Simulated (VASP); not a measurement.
Level of theory: PBE GGA, VASP's PBE PAW potentials (set 64) (plane waves; VASP).

The input files of a VASP run:

### INCAR
```
SYSTEM = Ge
PREC = Accurate
ENCUT = 350
EDIFF = 1E-6
NELM = 100
ALGO = Normal
LREAL = .FALSE.
LASPH = .TRUE.
ISMEAR = 1
SIGMA = 0.1
GGA = PE
LMAXMIX = 4
LWAVE = .FALSE.
LCHARG = .FALSE.
IBRION = 2
ISIF = 3
NSW = 60
EDIFFG = -0.01
```

**KPOINTS**
```
Automatic
0
Gamma
 10 10 10
```

### POSCAR
```
Ge
1
    0.0000000000     2.8789157279     2.8789157279
    2.8789157279     0.0000000000     2.8789157279
    2.8789157279     2.8789157279     0.0000000000
Ge
2
Direct
  0.0000000000   0.0000000000   0.0000000000
  0.2500000000   0.2500000000   0.2500000000
```

POTCAR, in this order: Ge_d (PBE.64 set). Program: vasp_std.

What VASP printed:

### OSZICAR
```
       N       E                     dE             d eps       ncg     rms          rms(c)
DAV:   1     0.143030564240E+03    0.14303E+03   -0.12872E+04  1752   0.344E+03
DAV:   2     0.855215196618E+01   -0.13448E+03   -0.13210E+03  1692   0.443E+02
DAV:   3    -0.860257401258E+01   -0.17155E+02   -0.17065E+02  1858   0.133E+02
DAV:   4    -0.909742940645E+01   -0.49486E+00   -0.49412E+00  1934   0.261E+01
DAV:   5    -0.910559972528E+01   -0.81703E-02   -0.81697E-02  1898   0.332E+00    0.298E+00
DAV:   6    -0.906090059522E+01    0.44699E-01   -0.18999E-02  1828   0.152E+00    0.179E+00
DAV:   7    -0.903437340764E+01    0.26527E-01   -0.49121E-02  1774   0.217E+00    0.151E-01
DAV:   8    -0.903606147471E+01   -0.16881E-02   -0.62361E-03  1940   0.119E+00    0.562E-02
DAV:   9    -0.903607330837E+01   -0.11834E-04   -0.24490E-04  2182   0.300E-01    0.180E-02
DAV:  10    -0.903610302330E+01   -0.29715E-04   -0.96068E-05  1808   0.139E-01    0.550E-03
DAV:  11    -0.903610453913E+01   -0.15158E-05   -0.91117E-06  2142   0.566E-02    0.179E-03
DAV:  12    -0.903610476406E+01   -0.22493E-06   -0.50401E-07  1270   0.992E-03
   1 F= -.90361048E+01 E0= -.90361107E+01  d E =-.903610E+01
```

OUTCAR:
```
------------------------ aborting loop because EDIFF is reached ----------------------------------------
  FORCE on cell =-STRESS in cart. coord.  units (eV):
  Direction    XX          YY          ZZ          XY          YZ          ZX
  --------------------------------------------------------------------------------------
  Total        0.0091794      0.0091794      0.0091794     -0.0000000      0.0000000     -0.0000000
  in kB        0.3081835      0.3081835      0.3081835     -0.0000000      0.0000000     -0.0000000
  external PRESSURE =       0.3081835 kB  Pullay stress =       0.0000000 kB
  volume of cell :       47.72
      direct lattice vectors                 reciprocal lattice vectors
     0.000000000  2.878915728  2.878915728    -0.173676497  0.173676497  0.173676497
     2.878915728  0.000000000  2.878915728     0.173676497 -0.173676497  0.173676497
     2.878915728  2.878915728  0.000000000     0.173676497  0.173676497 -0.173676497
 POSITION                                       TOTAL-FORCE (eV/Angst)
 -----------------------------------------------------------------------------------
      0.00000      0.00000      0.00000        -0.000000     -0.000000     -0.000000
      1.43946      1.43946      1.43946         0.000000      0.000000      0.000000
 -----------------------------------------------------------------------------------
    total drift:                                0.000000      0.000000      0.000000
  FREE ENERGIE OF THE ION-ELECTRON SYSTEM (eV)
  ---------------------------------------------------
  free  energy   TOTEN  =        -9.0361047641 eV

  energy  without entropy=       -9.0361224668  energy(sigma->0) =       -9.03611066

 reached required accuracy - stopping structural energy minimisation
```
(Selected blocks of OUTCAR.)

### OUTCAR
```
 val. band max:        4.2790083229   @ k =   0.1000   0.0000   0.0000

 cond. band min:       4.4928319072   @ k =   0.0000   0.0000   0.0000


 Fermi energy:         4.4854267446

 k-point     1 :       0.0000    0.0000    0.0000
  band No.  band energies     occupation
      1     -20.2371      2.00000
      2     -20.2371      2.00000
      3     -20.2371      2.00000
      4     -20.2049      2.00000
      5     -20.2049      2.00000
      6     -20.0213      2.00000
      7     -20.0213      2.00000
      8     -20.0213      2.00000
      9     -20.0118      2.00000
     10     -20.0118      2.00000
     11      -7.8891      2.00000
     12       4.0561      2.00000
     13       4.4928      0.87504
     14       4.4928      0.87486
     15       4.4928      0.87486
     16       7.0236      0.00000
     17       7.0236      0.00000
     18       7.0236      0.00000

 k-point     2 :       0.1000    0.0000    0.0000
  band No.  band energies     occupation
      1     -20.2420      2.00000
      2     -20.2420      2.00000
      3     -20.2356      2.00000
      4     -20.1982      2.00000
      5     -20.1982      2.00000
      6     -20.0297      2.00000
      7     -20.0297      2.00000
      8     -20.0229      2.00000
      9     -20.0045      2.00000
     10     -20.0045      2.00000
     11      -7.7731      2.00000
     12       2.5109      2.00000
     13       4.2790      2.01292
     14       4.2790      2.01292
     15       5.2717     -0.00000
     16       7.3123      0.00000
     17       7.3123      0.00000
     18       7.5245      0.00000

 k-point     3 :       0.2000    0.0000    0.0000
  band No.  band energies     occupation
      1     -20.2498      2.00000
      2     -20.2498      2.00000
      3     -20.2318      2.00000
      4     -20.1859      2.00000
      5     -20.1859      2.00000
      6     -20.0404      2.00000
      7     -20.0404      2.00000
      8     -20.0273      2.00000
      9     -19.9961      2.00000
...
```

The compound is Ge in the diamond structure. It was relaxed first, which changed the volume by +5 %. The start is the result of an earlier pass. The printed band edges don't mark a real gap: the threefold level at Γ is partly filled, so PBE makes Ge gapless here, whereas real Ge is a semiconductor.
